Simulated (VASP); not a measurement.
# LaPt5 (P6/mmm) in VASP: further runs

LaPt5 is run at these levels: PBEsol; tasks: single point.

Everything below comes from runs of VASP 6.6.1. Logs are shortened: lines on timing, memory, paths and dates and some standing lists are left out, and cuts for length are marked.

**1. The cell of the first run**

It takes space group P6/mmm (No. 191, hexagonal). The conventional cell has a = 5.381 Å, b = 5.381 Å, c = 4.373 Å, α = 90.00°, β = 90.00°, γ = 120.00°. La (site symmetry 6/mmm) has 18 Pt at 3.11 to 3.47 Å within 4.1 Å. Within 3.5 Å of Pt (site symmetry -6m2) lie 9 Pt at 2.68 to 3.11 Å and 3 La at 3.11 Å. Pt (site symmetry mmm) has 8 Pt at 2.68 to 2.69 Å and 4 La at 3.47 Å within 3.5 Å.

**2. Single point, PBEsol**

The input, INCAR:

```
PREC = Accurate
ENCUT = 520
EDIFF = 1E-6
ISMEAR = 0
SIGMA = 0.1
LREAL = F
LASPH = T
NELM = 100
ALGO = Fast
ISIF = 2
LWAVE = F
LCHARG = T
GGA = PS
LELF = T
LVHAR = T
NBANDS = 40
```

The input, KPOINTS:

```
Automatic mesh
0
Gamma
  9 9 8
```

The input, POSCAR:

```
LaPt5
1.0
    5.3808102183      0.0000000000      0.0000000000
   -2.6904051092      4.6599183419      0.0000000000
    0.0000000000      0.0000000000      4.3734319752
La Pt
1 5
Direct
    0.0000000000      0.0000000000      0.0000000000
    0.3333333333      0.6666666667      0.0000000000
    0.6666666667      0.3333333333      0.0000000000
    0.5000000000      0.0000000000      0.5000000000
    0.5000000000      0.5000000000      0.5000000000
    0.0000000000      0.5000000000      0.5000000000
```

Potentials or basis: VASP PAW PBE potentials, release 64 (La, Pt).

On the command line:

```console
$ cat potpaw_PBE.64/La/POTCAR potpaw_PBE.64/Pt/POTCAR > POTCAR
$ mpirun -np 1 vasp_std > vasp.out
```

OUTCAR:

```text
PREC = Accurate
   ENCUT = 520
   EDIFF = 1E-6
   ISMEAR = 0
   LREAL = F
   LASPH = T
   NELM = 100
   ISIF = 2
   GGA = PS

 ion  position               nearest neighbor table
   1  0.000  0.000  0.000-   2 3.11   3 3.11   2 3.11   3 3.11   3 3.11   2 3.11   5 3.47   5 3.47
                             5 3.47   5 3.47   6 3.47   6 3.47   6 3.47   6 3.47   4 3.47   4 3.47
   2  0.333  0.667  0.000-   4 2.68   4 2.68   6 2.68   6 2.68   5 2.68   5 2.68   3 3.11   3 3.11
                             1 3.11   1 3.11   1 3.11   3 3.11
   3  0.667  0.333  0.000-   4 2.68   4 2.68   6 2.68   6 2.68   5 2.68   5 2.68   2 3.11   2 3.11
                             1 3.11   1 3.11   1 3.11   2 3.11
   4  0.500  0.000  0.500-   2 2.68   3 2.68   2 2.68   3 2.68   6 2.69   6 2.69   5 2.69   5 2.69
                             1 3.47   1 3.47   1 3.47   1 3.47
   5  0.500  0.500  0.500-   2 2.68   3 2.68   2 2.68   3 2.68   4 2.69   4 2.69   6 2.69   6 2.69
                             1 3.47   1 3.47   1 3.47   1 3.47
   6  0.000  0.500  0.500-   2 2.68   3 2.68   2 2.68   3 2.68   4 2.69   4 2.69   5 2.69   5 2.69
                             1 3.47   1 3.47   1 3.47   1 3.47

  LATTYP: Found a hexagonal cell.
 ALAT       =     5.3808102183
 C/A-ratio  =     0.8127831679

  Lattice vectors:

 A1 = (   5.3808102183,   0.0000000000,   0.0000000000)
 A2 = (  -2.6904051092,   4.6599183419,   0.0000000000)
 A3 = (   0.0000000000,   0.0000000000,   4.3734319752)

Analysis of symmetry for initial positions (statically):
=====================================================================
 Subroutine PRICEL returns:
 Original cell was already a primitive cell.

 Routine SETGRP: Setting up the symmetry group for a
 hexagonal supercell.

 Subroutine GETGRP returns: Found 24 space group operations
 (whereof 24 operations were pure point group operations)
 out of a pool of 24 trial point group operations.

The static configuration has the point symmetry D_6h.

Analysis of symmetry for dynamics (positions and initial velocities):
=====================================================================
 Subroutine PRICEL returns:
 Original cell was already a primitive cell.

 Routine SETGRP: Setting up the symmetry group for a
 hexagonal supercell.

 Subroutine GETGRP returns: Found 24 space group operations
 (whereof 24 operations were pure point group operations)
 out of a pool of 24 trial point group operations.

The dynamic configuration has the point symmetry D_6h.

 Subroutine INISYM returns: Found 24 space group operations
 (whereof 24 operations are pure point group operations),
 and found     1 'primitive' translations

----------------------------------------------------------------------------------------

                                     Primitive cell

  volume of cell :     109.6600

  direct lattice vectors                    reciprocal lattice vectors
     5.380810218  0.000000000  0.000000000     0.185845618  0.107298018  0.000000000
    -2.690405109  4.659918342  0.000000000     0.000000000  0.214596035  0.000000000
     0.000000000  0.000000000  4.373431975     0.000000000  0.000000000  0.228653379

  length of vectors
     5.380810218  5.380810218  4.373431975     0.214596035  0.214596035  0.228653379

  position of ions in fractional coordinates (direct lattice)
     0.000000000  0.000000000  0.000000000
     0.333333333  0.666666667  0.000000000
     0.666666667  0.333333333  0.000000000
     0.500000000  0.000000000  0.500000000
     0.500000000  0.500000000  0.500000000
     0.000000000  0.500000000  0.500000000

  ion indices of the primitive-cell ions
   primitive index   ion index
                 1           1
                 2           2
                 3           3
                 4           4
                 5           5
                 6           6

----------------------------------------------------------------------------------------

 KPOINTS: Automatic mesh

Automatic generation of k-mesh.
 Grid dimensions read from file:
 generate k-points for:    9    9    8

 Generating k-lattice:

  Cartesian coordinates                     Fractional coordinates (reciprocal lattice)
     0.020649513  0.011922002  0.000000000     0.111111111  0.000000000  0.000000000
     0.000000000  0.023844004  0.000000000     0.000000000  0.111111111  0.000000000
     0.000000000  0.000000000  0.028581672     0.000000000  0.000000000  0.125000000

  Length of vectors
     0.023844004  0.023844004  0.028581672

  Shift w.r.t. Gamma in fractional coordinates (k-lattice)
     0.000000000  0.000000000  0.000000000

 Subroutine IBZKPT returns following result:
 ===========================================

 Found     60 irreducible k-points:

 Following reciprocal coordinates:
            Coordinates               Weight
  0.000000  0.000000  0.000000      1.000000
  0.111111  0.000000  0.000000      6.000000
  0.222222  0.000000  0.000000      6.000000
  0.333333  0.000000  0.000000      6.000000
  0.444444  0.000000  0.000000      6.000000
  0.111111  0.111111  0.000000      6.000000
[... 16 lines left out ...]
  0.333333  0.222222  0.125000     24.000000
  0.333333  0.333333  0.125000      4.000000
 [... further k-points ...]
   k-points           NKPTS =     60   k-points in BZ     NKDIM =     60   number of bands    NBANDS=     40
   number of dos      NEDOS =    301   number of ions     NIONS =      6
   total plane-waves  NPLWV =  57600
   dimension x,y,z NGX =    40 NGY =   40 NGZ =   36
   dimension x,y,z NGXF=    80 NGYF=   80 NGZF=   72
   ions per type =               1   5
   NGX,Y,Z   is equivalent  to a cutoff of  12.36, 12.36, 13.68 a.u.
   NGXF,Y,Z  is equivalent  to a cutoff of  24.72, 24.72, 27.37 a.u.
 SYSTEM =  unknown system
   PREC   = accura    normal or accurate (medium, high low for compatibility)
   ISTART =      0    job   : 0-new  1-cont  2-samecut
   ICHARG =      2    charge: 1-file 2-atom 10-const
   ISPIN  =      1    spin polarized calculation?
   LNONCOLLINEAR =      F non collinear calculations
   LSORBIT =      F    spin-orbit coupling
   LASPH  =      T    aspherical Exc in radial PAW
   ENCUT  =  520.0 eV  38.22 Ry    6.18 a.u.  10.00 10.00  8.13*2*pi/ulx,y,z
   NELM   =    100;   NELMIN=  2; NELMDL= -5     # of ELM steps
   EDIFF  = 0.1E-05   stopping-criterion for ELM
   LREAL  =      F    real-space projection
   EDIFFG = 0.1E-04   stopping-criterion for IOM
   NSW    =      0    number of steps for IOM
   IBRION =     -1    ionic relax: 0-MD 1-quasi-New 2-CG
   NFREE  =      0    steps in history (QN), initial steepest desc. (CG)
   ISIF   =      2    stress and relaxation
   ISYM   =      2    0-nonsym 1-usesym 2-fastsym
   POTIM  = 0.5000    time-step for ionic-motion
   TEBEG  =    0.0;   TEEND  =   0.0 temperature during run
   PSTRESS=    0.0 pullay stress
   NELECT =      61.0000    total number of electrons
   NUPDOWN=      -1.0000    fix difference up-down
   EMIN   =  10.00;   EMAX   =-10.00  energy-range for DOS
   EFERMI =   0.00;   METHOD = LEGACY
   ISMEAR =     0;   SIGMA  =   0.10  broadening in eV -4-tet -1-fermi 0-gaus
   EFERMI_NEDOS =   21; number of points for ismear=-14 and -15
   IALGO  =     68    algorithm
   IMIX   =      4    mixing-type and parameters
     AMIX     =   0.40;   BMIX     =  1.00
     AMIX_MAG =   1.60;   BMIX_MAG =  1.00
  volume/ion in A,a.u.               =      18.28       123.34
  Fermi-wavevector in a.u.,A,eV,Ry     =   1.346383  2.544295 24.663927  1.812747
  Thomas-Fermi vector in A             =   2.474219
   LORBIT       =      0    0 simple, 1 ext, 2 COOP (PROOUT), +10 PAW based schemes
   GGA     = PS    functional components
   LHFCALC =     F    Hartree Fock is set to
   AEXX    =    0.0000 exact exchange contribution
   IVDW    =     0    specifies the selected vdW correction
   LEPSILON=     F    determine dielectric tensor
   LRPA    =     F    only Hartree local field effects (RPA)
 non-spin polarized calculation
 RMM-DIIS sequential band-by-band and
 Gauss-broadening in eV      SIGMA  =   0.10
  energy-cutoff  :      520.00
  volume of cell :      109.66
 maximum number of plane-waves:      2982
   NGX = 21   NGY = 21   NGZ = 17

 number of electron      60.9999993 magnetization

 Free energy of the ion-electron system (eV)
  ---------------------------------------------------
  ext. energy  EPLUGINS =         0.00000000
  ---------------------------------------------------
  free energy    TOTEN  =       -44.60237287 eV

  energy without entropy =      -44.58751317  energy(sigma->0) =      -44.59494302

 E-fermi :  10.0994     XC(G=0): -12.4721

 val. band max:       10.0933337015   @ k =   0.3333   0.0000   0.5000
 cond. band min:      10.1012784898   @ k =   0.3333   0.0000   0.3750
 fundamental gap:      0.0079447884
 Fermi energy:        10.0994216049

 k-point     1 :       0.0000    0.0000    0.0000
  band No.  band energies     occupation
      1     -22.0256      2.00000
      2      -5.8642      2.00000
      3      -5.8642      2.00000
      4      -5.7364      2.00000
      5       0.6544      2.00000
      6       3.2871      2.00000
[... 32 lines left out ...]
     39      13.2123      0.00000
     40      13.3700      0.00000

 k-point     2 :       0.1111    0.0000    0.0000
  band No.  band energies     occupation
      1     -22.0251      2.00000
      2      -5.8786      2.00000
      3      -5.8638      2.00000
      4      -5.7383      2.00000
      5       0.7722      2.00000
      6       3.3924      2.00000
[... 32 lines left out ...]
     39      12.8931      0.00000
     40      13.1331      0.00000

 k-point     3 :       0.2222    0.0000    0.0000
  band No.  band energies     occupation
      1     -22.0237      2.00000
      2      -5.9134      2.00000
      3      -5.8627      2.00000
      4      -5.7433      2.00000
      5       1.1034      2.00000
      6       3.6674      2.00000
[... 853 lines left out ...]
  band No.  band energies     occupation
      1     -22.0191      2.00000
      2      -5.9411      2.00000
      3      -5.8875      2.00000
      4      -5.7848      2.00000
      5       2.4052      2.00000
      6       3.1219      2.00000
[... 32 lines left out ...]
     39      12.9644      0.00000
     40      13.0838      0.00000

 k-point    24 :       0.3333    0.3333    0.1250
  band No.  band energies     occupation
      1     -22.0189      2.00000
      2      -5.9165      2.00000
      3      -5.9165      2.00000
      4      -5.7855      2.00000
      5       2.7962      2.00000
      6       2.7962      2.00000
[... 32 lines left out ...]
     39      13.0032      0.00000
     40      13.1417      0.00000

 [... further k-points ...]
[... 5 lines left out ...]
  --------------------------------------------------------------------------------------
  -------------------------------------------------------------------------------------
  Total       -0.2219795     -0.2219795     -0.2499338      0.0000000      0.0000000      0.0000000
  in kB       -3.2432096     -3.2432096     -3.6516340      0.0000000      0.0000000      0.0000000
  external PRESSURE =      -3.3793511 kB  Pullay stress =       0.0000000 kB

 VOLUME and BASIS-vectors are now :
 -----------------------------------------------------------------------------
  energy-cutoff  :      520.00
  volume of cell :      109.66
      direct lattice vectors                 reciprocal lattice vectors
     5.380810218  0.000000000  0.000000000     0.185845618  0.107298018  0.000000000
    -2.690405109  4.659918342  0.000000000     0.000000000  0.214596035  0.000000000
     0.000000000  0.000000000  4.373431975     0.000000000  0.000000000  0.228653379

 POSITION                                       TOTAL-FORCE (eV/Angst)
 -----------------------------------------------------------------------------------
      0.00000      0.00000      0.00000         0.000000      0.000000      0.000000
     -0.00000      3.10661      0.00000        -0.000000     -0.000000     -0.000000
      2.69041      1.55331      0.00000         0.000000      0.000000      0.000000
      2.69041      0.00000      2.18672         0.000000      0.000000      0.000000
      1.34520      2.32996      2.18672         0.000000      0.000000      0.000000
     -1.34520      2.32996      2.18672         0.000000      0.000000      0.000000
 -----------------------------------------------------------------------------------
    total drift:                               -0.000000     -0.000000     -0.000000

  FREE ENERGIE OF THE ION-ELECTRON SYSTEM (eV)
  ---------------------------------------------------
  free  energy   TOTEN  =       -44.6023728714 eV

  energy  without entropy=      -44.5875131742  energy(sigma->0) =      -44.59494302
```

Run time: 6.5 min. Hardware: 1 thread of Intel Xeon 6975P-C (Granite Rapids), shared host; peak memory 0.42 GiB.

What came out:

* Free energy: -44.6024 eV
* Pressure: -0.3 GPa
* Band gap on the k mesh: zero (an odd number of electrons rules out a gap without spin polarisation)

Caveat: the PAW data sets were made with another functional, which shifts forces and pressure a little; spin-orbit coupling is left out, which moves the levels of the heavy elements.

(Part 1 of 2 ends here.)
